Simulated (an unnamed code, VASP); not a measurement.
# Cross-check of Ga2AsP between VASP and the unnamed code, part 2 of 2

Wanted: the spread between two codes on one cell, functional and k mesh. Of the first pair: The structure shown is the start of the unnamed-code relaxation below; VASP solves that cell, so the two are compared at the walk's first step.

VASP 6.6.1 and the unnamed code.

So far: Set-up; the unnamed code: relaxation, LDA.

## (3) VASP: single point, LDA, start cell, pair 1

Level of this step: LDA; plane waves and PAW (Ga_d, As, P) (VASP).

The same cell, functional (in two slightly different forms), mesh and smearing now go to VASP, with its own data sets.

Lines of VASP's logs that name or quote its potential files are left out.

Contents of INCAR:

```
SYSTEM = Ga2AsP
PREC = Accurate
ENCUT = 400
EDIFF = 1E-06
NELM = 120
ISMEAR = -1
SIGMA = 0.02
LREAL = .FALSE.
ALGO = Normal
GGA = PW92
NBANDS = 89
LORBIT = 11
LWAVE = .FALSE.
LCHARG = .FALSE.
ISIF = 2
LASPH = .TRUE.
GGA_COMPAT = .FALSE.
EFERMI = MIDGAP
KPAR = 4
```

Contents of POSCAR:

```
Ga2AsP
1.0
    3.9977700000      0.0000000000      0.0000000000
    0.0000000000      3.9977700000      0.0000000000
    0.0000000000      0.0000000000     21.7613600000
Ga As P
8 4 4
Direct
    0.0000000000      0.0000000000      1.0000000000
    0.5000000000      0.5000000000      0.1299022671
    0.0000000000      0.0000000000      0.2598045343
    0.5000000000      0.5000000000      0.3897068014
    0.0000000000      0.0000000000      0.5196090686
    0.5000000000      0.5000000000      0.6397068014
    0.0000000000      0.0000000000      0.7598045343
    0.5000000000      0.5000000000      0.8799022671
    0.5000000000      0.0000000000      0.0649511336
    0.0000000000      0.5000000000      0.1948534007
    0.5000000000      0.0000000000      0.3247556678
    0.0000000000      0.5000000000      0.4546579350
    0.5000000000      0.0000000000      0.5796579350
    0.0000000000      0.5000000000      0.6997556678
    0.5000000000      0.0000000000      0.8198534008
    0.0000000000      0.5000000000      0.9399511336
```

Contents of KPOINTS:

```
Automatic mesh
0
Gamma
6 6 2
0 0 0
```

Potentials, in the order of the species: Ga_d, As and P (LDA family, release 64).

The run is started by

```console
> mpirun -np 4 vasp_std
```

Numbers of over 12 decimals in the logs are rounded to 6 here.

The program printed:

```text
[banner, memory and clock lines left out]
running    4 mpi-ranks, on    1 nodes
 distrk:  each k-point on    1 cores,    4 groups
 distr:  one band on    1 cores,    1 groups

 POSCAR found type information on POSCAR GaAsP
 POSCAR found :  3 types and      16 ions
|                                                                             |
|               ----> ADVICE to this user running VASP <----                  |
|                                                                             |
|     You enforced a specific xc type in the INCAR file but a different       |
|     [... a line on the potential file left out ...]
|     I HOPE YOU KNOW WHAT YOU ARE DOING!                                     |
|                                                                             |

 LDA part: xc-table for (Slater(with rela. corr.)+PW92), standard interpolation
 POSCAR, INCAR and KPOINTS ok, starting setup
 FFT: planning ... GRIDC
 FFT: planning ... GRID_SOFT
 FFT: planning ... GRID
 WAVECAR not read
 entering main loop
       N       E                     dE             d eps       ncg     rms          rms(c)
DAV:   1     0.138179895010E+04    0.13818E+04   -0.52842E+04  3920   0.201E+03
DAV:   2     0.206423416453E+03   -0.11754E+04   -0.11279E+04  3744   0.591E+02
DAV:   3    -0.578994950679E+02   -0.26432E+03   -0.24650E+03  4400   0.189E+02
DAV:   4    -0.806010527427E+02   -0.22702E+02   -0.22319E+02  4160   0.547E+01
DAV:   5    -0.820602574189E+02   -0.14592E+01   -0.14530E+01  5076   0.145E+01    0.104E+01
DAV:   6    -0.802806221466E+02    0.17796E+01   -0.31649E+00  5086   0.131E+01    0.597E+00
DAV:   7    -0.799633162632E+02    0.31731E+00   -0.16197E+00  4158   0.382E+00    0.161E+00
DAV:   8    -0.799437750753E+02    0.19541E-01   -0.27748E-01  4106   0.414E+00    0.374E-01
DAV:   9    -0.799438360275E+02   -0.60952E-04   -0.44893E-02  4509   0.225E+00    0.171E-01
DAV:  10    -0.799440992243E+02   -0.26320E-03   -0.77565E-03  4508   0.109E+00    0.836E-02
DAV:  11    -0.799443342331E+02   -0.23501E-03   -0.24178E-03  4654   0.311E-01    0.560E-02
DAV:  12    -0.799443692564E+02   -0.35023E-04   -0.27116E-04  4423   0.239E-01    0.133E-02
DAV:  13    -0.799443716563E+02   -0.24000E-05   -0.74436E-05  4680   0.126E-01    0.819E-03
DAV:  14    -0.799443759039E+02   -0.42476E-05   -0.45459E-05  4757   0.293E-02    0.576E-03
DAV:  15    -0.799443760822E+02   -0.17825E-06   -0.10532E-06  2375   0.220E-02
   1 F= -.79944376E+02 E0= -.79944376E+02  d E =-.639009E-09
```

Parts of OUTCAR (step 3):

```text
ion  position               nearest neighbor table
   1  0.000  0.000  0.000-  16 2.39  16 2.39   9 2.45   9 2.45
   2  0.500  0.500  0.130-   9 2.45   9 2.45  10 2.45  10 2.45
   3  0.000  0.000  0.260-  11 2.45  11 2.45  10 2.45  10 2.45
   4  0.500  0.500  0.390-  12 2.45  12 2.45  11 2.45  11 2.45
   5  0.000  0.000  0.520-  13 2.39  13 2.39  12 2.45  12 2.45
   6  0.500  0.500  0.640-  14 2.39  14 2.39  13 2.39  13 2.39
   7  0.000  0.000  0.760-  15 2.39  15 2.39  14 2.39  14 2.39
   8  0.500  0.500  0.880-  15 2.39  15 2.39  16 2.39  16 2.39
   9  0.500  0.000  0.065-   2 2.45   2 2.45   1 2.45   1 2.45
  10  0.000  0.500  0.195-   2 2.45   2 2.45   3 2.45   3 2.45
  11  0.500  0.000  0.325-   3 2.45   3 2.45   4 2.45   4 2.45
  12  0.000  0.500  0.455-   4 2.45   5 2.45   5 2.45   4 2.45
  13  0.500  0.000  0.580-   5 2.39   6 2.39   6 2.39   5 2.39
  14  0.000  0.500  0.700-   6 2.39   6 2.39   7 2.39   7 2.39
  15  0.500  0.000  0.820-   8 2.39   8 2.39   7 2.39   7 2.39
  16  0.000  0.500  0.940-   1 2.39   1 2.39   8 2.39   8 2.39

  LATTYP: Found a simple tetragonal cell.
 ALAT       =     3.9977700000
 C/A-ratio  =     5.4433746814

 Subroutine GETGRP returns: Found  8 space group operations
 (whereof  4 operations were pure point group operations)

The static configuration has the point symmetry C_2v.
 The point group associated with its full space group is D_2d.

 Found     20 irreducible k-points:

   k-points           NKPTS =     20   k-points in BZ     NKDIM =     20   number of bands    NBANDS=     89

   dimension x,y,z NGX =    28 NGY =   28 NGZ =  144
   dimension x,y,z NGXF=    56 NGYF=   56 NGZF=  288

   ENCUT  =  400.0 eV  29.40 Ry    5.42 a.u.   6.52  6.52 35.49*2*pi/ulx,y,z

   NELECT =     144.0000    total number of electrons

 k-points in reciprocal lattice and weights: Automatic mesh
   0.00000000  0.00000000  0.00000000       0.014
   0.16666667  0.00000000  0.00000000       0.056
   0.33333333  0.00000000  0.00000000       0.056
   0.50000000  0.00000000  0.00000000       0.028
   0.16666667  0.16666667  0.00000000       0.056
   0.33333333  0.16666667  0.00000000       0.111
   0.50000000  0.16666667  0.00000000       0.056
   0.33333333  0.33333333  0.00000000       0.056
   0.50000000  0.33333333  0.00000000       0.056
[...]
0.50000000  0.33333333  0.50000000       0.056
   0.50000000  0.50000000  0.50000000       0.014

 average (electrostatic) potential at core
       1 -67.2075       2 -67.1698       3 -67.1696       4 -67.1699       5 -67.2075
       6 -67.2431       7 -67.2438       8 -67.2430       9 -53.4214      10 -53.4323
      11 -53.4323      12 -53.4214      13 -85.3266      14 -85.3129      15 -85.3129
      16 -85.3266

 E-fermi :   4.4560

 k-point     1 :       0.0000    0.0000    0.0000
  band No.  band energies     occupation
    ...
     68       3.3137      2.00000
     69       3.3137      2.00000
     70       3.9936      2.00000
     71       3.9936      2.00000
     72       4.1105      2.00000
     73       4.8016      0.00000
     74       4.9877      0.00000
     75       5.0365      0.00000
     76       5.3132      0.00000
     77       5.4869      0.00000
    ...

 k-point     2 :       0.1667    0.0000    0.0000
  band No.  band energies     occupation
    ...
     68       3.3171      2.00000
     69       3.4304      2.00000
     70       3.5716      2.00000
     71       3.5792      2.00000
     72       3.8820      2.00000
     73       5.3624      0.00000
     74       5.6870      0.00000
     75       5.8341      0.00000
     76       5.8707      0.00000
     77       5.9308      0.00000
    ...

 k-point     3 :       0.3333    0.0000    0.0000
  band No.  band energies     occupation
    ...
     68       2.9789      2.00000
     69       3.0031      2.00000
     70       3.0055      2.00000
     71       3.2256      2.00000
     72       3.5237      2.00000
     73       5.5311      0.00000
     74       5.5543      0.00000
     75       5.7262      0.00000
     76       5.7410      0.00000
     77       5.8896      0.00000
    ...

  Total       -9.2450814     -9.2450814     -4.1995649      0.0000000      0.0000000      0.0000000
  in kB      -42.5892195    -42.5892195    -19.3460914      0.0000000      0.0000000      0.0000000
  external PRESSURE =     -34.8415101 kB  Pullay stress =       0.0000000 kB

  energy-cutoff  :      400.00
  volume of cell :      347.79
      direct lattice vectors                 reciprocal lattice vectors
     3.997770000  0.000000000  0.000000000     0.250139453  0.000000000  0.000000000
     0.000000000  3.997770000  0.000000000     0.000000000  0.250139453  0.000000000
     0.000000000  0.000000000 21.761360000     0.000000000  0.000000000  0.045953010

 POSITION                                       TOTAL-FORCE (eV/Angst)
 -----------------------------------------------------------------------------------
      0.00000      0.00000      0.00000         0.000000      0.000000      0.040045
      1.99889      1.99889      2.82685         0.000000      0.000000     -0.017015
      0.00000      0.00000      5.65370         0.000000      0.000000      0.000000
      1.99889      1.99889      8.48055         0.000000      0.000000      0.017015
      0.00000      0.00000     11.30740         0.000000      0.000000     -0.040045
      1.99889      1.99889     13.92089         0.000000      0.000000      0.016390
      0.00000      0.00000     16.53438         0.000000      0.000000     -0.000000
      1.99889      1.99889     19.14787         0.000000      0.000000     -0.016390
      1.99889      0.00000      1.41343         0.000000      0.000000      0.007988
      0.00000      1.99889      4.24027         0.000000      0.000000     -0.000754
      1.99889      0.00000      7.06712         0.000000      0.000000      0.000754
      0.00000      1.99889      9.89398         0.000000      0.000000     -0.007988
      1.99889      0.00000     12.61415         0.000000      0.000000     -0.002688
      0.00000      1.99889     15.22763         0.000000      0.000000     -0.000588
      1.99889      0.00000     17.84113         0.000000      0.000000      0.000588
      0.00000      1.99889     20.45462         0.000000      0.000000      0.002688
 -----------------------------------------------------------------------------------
    total drift:                                0.000000      0.000000     -0.000096

  FREE ENERGIE OF THE ION-ELECTRON SYSTEM (eV)
  ---------------------------------------------------
  free  energy   TOTEN  =       -79.9443760822 eV

  energy  without entropy=      -79.9443760815  energy(sigma->0) =      -79.94437608

 total charge
# of ion       s       p       d       tot
------------------------------------------
    1        0.884   0.814   9.998  11.696
    2        0.893   0.807   9.993  11.693
    3        0.894   0.806   9.993  11.694
    4        0.893   0.807   9.993  11.693
    5        0.884   0.814   9.998  11.696
    6        0.875   0.820  10.004  11.698
    7        0.875   0.820  10.004  11.698
    8        0.875   0.820  10.004  11.698
    9        1.217   1.598   0.031   2.845
   10        1.218   1.595   0.031   2.844
   11        1.218   1.595   0.031   2.844
   12        1.217   1.598   0.031   2.845
   13        1.029   1.488   0.000   2.517
   14        1.029   1.491   0.000   2.519
   15        1.029   1.491   0.000   2.519
   16        1.029   1.488   0.000   2.517
--------------------------------------------------
tot         16.060  18.848  80.110 115.018

[... 3 further parts left out ...]
```

The run ends at a pressure of -3.48 GPa, with forces up to 0.040 eV/Å.

## (4) Differences

Known differences besides the potentials themselves: the data sets hold 184 valence electrons in the unnamed code (on its PAW soft_1 files) and 144 in VASP; the cutoff is 420 eV in the unnamed code and 400 eV in VASP; VASP's log shows a relativistic correction to its local exchange, the unnamed code's none. Total energies have different zeros and are not compared.

The largest component of a force difference here is 16 meV/Å.

## (5) the unnamed code: relaxation, LDA

This run makes the geometry at which the two programs are then compared. The cell compared in this pair holds 341.81 Å³, against 347.79 Å³ for the pair before.

The structure compared here is the end of the unnamed-code relaxation.

This is the run of step 2 again, met here at its other cell.

## (6) VASP: single point, LDA, cell relaxed in part, pair 2

The same cell, functional (in two slightly different forms), mesh and smearing now go to VASP, with its own data sets.

Edit INCAR of step 3 so:

```diff
@@ -2,3 +2,3 @@
 PREC = Accurate
-ENCUT = 400
+ENCUT = 500
 EDIFF = 1E-06
```

Contents of POSCAR:

```
Ga2AsP
1.0
    3.9977696088      0.0000000000      0.0000000000
    0.0000000000      3.9977696088      0.0000000000
    0.0000000000      0.0000000000     21.3870131600
Ga As P
8 4 4
Direct
    0.0000000000      0.0000000000      0.0008319710
    0.5000000000      0.5000000000      0.1302105923
    0.0000000000      0.0000000000      0.2598045343
    0.5000000000      0.5000000000      0.3893984762
    0.0000000000      0.0000000000      0.5187770975
    0.5000000000      0.5000000000      0.6393888107
    0.0000000000      0.0000000000      0.7598045343
    0.5000000000      0.5000000000      0.8802202578
    0.5000000000      0.0000000000      0.0655510219
    0.0000000000      0.5000000000      0.1950030171
    0.5000000000      0.0000000000      0.3246060515
    0.0000000000      0.5000000000      0.4540580467
    0.5000000000      0.0000000000      0.5790743487
    0.0000000000      0.5000000000      0.6995958333
    0.5000000000      0.0000000000      0.8200132353
    0.0000000000      0.5000000000      0.9405347198
```

KPOINTS is that of step 3.

The run is started by

```console
> mpirun -np 4 vasp_std
```

The program printed:

```text
[banner, memory and clock lines left out]
running    4 mpi-ranks, on    1 nodes
[...]
[... a notice as in an earlier step ...]

 LDA part: xc-table for (Slater(with rela. corr.)+PW92), standard interpolation
 POSCAR, INCAR and KPOINTS ok, starting setup
[...]
entering main loop
       N       E                     dE             d eps       ncg     rms          rms(c)
DAV:   1     0.152404482360E+04    0.15240E+04   -0.59819E+04  4040   0.230E+03
DAV:   2     0.262856922339E+03   -0.12612E+04   -0.12045E+04  3616   0.682E+02
DAV:   3    -0.518885876850E+02   -0.31475E+03   -0.29426E+03  4432   0.215E+02
DAV:   4    -0.803029574757E+02   -0.28414E+02   -0.27904E+02  4113   0.623E+01
[...]
DAV:  13    -0.799791409607E+02   -0.47876E-05   -0.81210E-05  4664   0.128E-01    0.891E-03
DAV:  14    -0.799791466073E+02   -0.56466E-05   -0.58121E-05  4727   0.438E-02    0.655E-03
DAV:  15    -0.799791467599E+02   -0.15265E-06   -0.24349E-06  2848   0.393E-02
   1 F= -.79979147E+02 E0= -.79979147E+02  d E =-.704809E-09
```

From OUTCAR (step 6):

```text
  Total       -6.8918234     -6.8918234      0.2921191      0.0000000      0.0000000      0.0000000
  in kB      -32.3042054    -32.3042054      1.3692569      0.0000000      0.0000000      0.0000000
  external PRESSURE =     -21.0797179 kB  Pullay stress =       0.0000000 kB

 POSITION                                       TOTAL-FORCE (eV/Angst)
 -----------------------------------------------------------------------------------
      0.00000      0.00000      0.01779         0.000000      0.000000     -0.046266
      1.99888      1.99888      2.78482         0.000000      0.000000      0.002225
      0.00000      0.00000      5.55644         0.000000      0.000000      0.000000
      1.99888      1.99888      8.32807         0.000000      0.000000     -0.002225
      0.00000      0.00000     11.09509         0.000000      0.000000      0.046266
      1.99888      1.99888     13.67462         0.000000      0.000000      0.000976
      0.00000      0.00000     16.24995         0.000000      0.000000     -0.000000
      1.99888      1.99888     18.82528         0.000000      0.000000     -0.000976
      1.99888      0.00000      1.40194         0.000000      0.000000     -0.004962
      0.00000      1.99888      4.17053         0.000000      0.000000      0.002760
      1.99888      0.00000      6.94235         0.000000      0.000000     -0.002760
      0.00000      1.99888      9.71095         0.000000      0.000000      0.004962
      1.99888      0.00000     12.38467         0.000000      0.000000      0.004544
      0.00000      1.99888     14.96227         0.000000      0.000000     -0.002424
      1.99888      0.00000     17.53763         0.000000      0.000000      0.002424
      0.00000      1.99888     20.11523         0.000000      0.000000     -0.004544
 -----------------------------------------------------------------------------------
    total drift:                                0.000000      0.000000      0.000010

  FREE ENERGIE OF THE ION-ELECTRON SYSTEM (eV)
  ---------------------------------------------------
  free  energy   TOTEN  =       -79.9791467599 eV

  energy  without entropy=      -79.9791467592  energy(sigma->0) =      -79.97914676

[... 1 part as in an earlier step ...]

[... 2 further parts left out ...]
[key lines of the parts left out:]
E-fermi :   4.6852
```

The run ends at a pressure of -2.11 GPa, with forces up to 0.046 eV/Å.

## (7) Side by side

What differs besides the data sets and the points named for the pairs above, as far as they apply: the data sets hold 184 valence electrons in the unnamed code (on its PAW soft_1 files) and 144 in VASP; the cutoff is 420 eV in the unnamed code and 500 eV in VASP; the unnamed code's pressure holds a Pulay correction, VASP's none. Total energies have different zeros and are not compared.

The two programs side by side:

```
              quantity  unnamed  VASP  difference
        pressure (GPa)   -2.27  -2.11       -0.16
gap on the k mesh (eV)   0.697  0.702      -0.005
```

The largest component of a force difference here is 18 meV/Å. A gap on the mesh is an upper bound, since the band edges may lie between its points.

## (8) Summary of results

```yaml
r_m_s_force_difference_single_point_lda_start_cell_pair_1: 3.3 meV/Å
difference_in_gap_on_the_k_mesh_single_point_lda_cell_relaxed_in_part_pair_2: -0.0049 eV
```

What this shows: The r.m.s. force difference is 3.3 meV/Å (single point, LDA, start cell, pair 1), within the 12 meV/Å picked in this series as the mark of a large difference. The data sets hold unlike numbers of valence electrons (184 in the unnamed code and 144 in VASP), so part of the differences may come from the potentials. Such differences can come from data sets, numerical settings and the points named under the comparisons, not from the functional's error against experiment.

[Lines on the potential files, build, host, timing and source positions are cut from VASP's logs without a mark.]

[Logs are printed without paths, hosts, clocks, repeated set-up lines and the standing remarks that a program may print on its own settings, such as how far it seeks lower states.]

[Hosts, paths, dates, database ids (printed as entryN), source tags and the programs' standing remarks are cut or masked in the printed files.]

[VASP runs that did not converge can be left out without a line of their own.]
